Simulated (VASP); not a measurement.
OSZICAR of a VASP run on CdSe (zinc blende):

**OSZICAR**
```
       N       E                     dE             d eps       ncg     rms          rms(c)
DAV:   1     0.109275816072E+03    0.10928E+03   -0.90224E+03   770   0.123E+03
DAV:   2    -0.101895931116E+01   -0.11029E+03   -0.10579E+03   869   0.292E+02
DAV:   3    -0.520910297629E+01   -0.41901E+01   -0.41809E+01   904   0.606E+01
DAV:   4    -0.522743016425E+01   -0.18327E-01   -0.18326E-01   804   0.402E+00
DAV:   5    -0.522753153258E+01   -0.10137E-03   -0.10137E-03   889   0.271E-01    0.100E+01
DAV:   6    -0.488025256952E+01    0.34728E+00   -0.62818E-01  1069   0.125E+01    0.726E+00
DAV:   7    -0.485229317051E+01    0.27959E-01   -0.22849E-01   809   0.391E+00    0.251E+00
DAV:   8    -0.485217600549E+01    0.11717E-03   -0.25802E-02   794   0.258E+00    0.321E-01
DAV:   9    -0.485212310099E+01    0.52904E-04   -0.29069E-03   839   0.882E-01    0.104E-01
DAV:  10    -0.485218240006E+01   -0.59299E-04   -0.26238E-04   819   0.263E-01    0.488E-02
DAV:  11    -0.485221082673E+01   -0.28427E-04   -0.54527E-05   799   0.597E-02    0.134E-02
DAV:  12    -0.485221171102E+01   -0.88429E-06   -0.29970E-06   909   0.239E-02
   1 F= 0.96898476E+00 E0= 0.96898476E+00  d E =0.968985E+00
```

Which electronic solver shows in the log?

It is blocked Davidson (ALGO = Normal, or the opening steps of other solvers). The INCAR had ALGO = Normal.

Can the final energy be trusted as converged?

The run converged. It stopped with EDIFF = 1E-6, NELM = 100, NSW = 40 and EDIFFG = -0.02 after 1 ionic step (PBE GGA, plane waves, VASP's PBE PAW potentials (set 64)).

The compound is CdSe in the zinc blende structure, whereas wurtzite is the usual form at ambient pressure. This run is itself a relaxation under an external pressure of 20 GPa (PSTRESS = 200), where real CdSe has left the tetrahedral structures, so the compressed zinc blende cell is hypothetical. F and E0 in the last line are enthalpies with the pV term included; the energy without it is the -4.852 eV of the last DAV line.
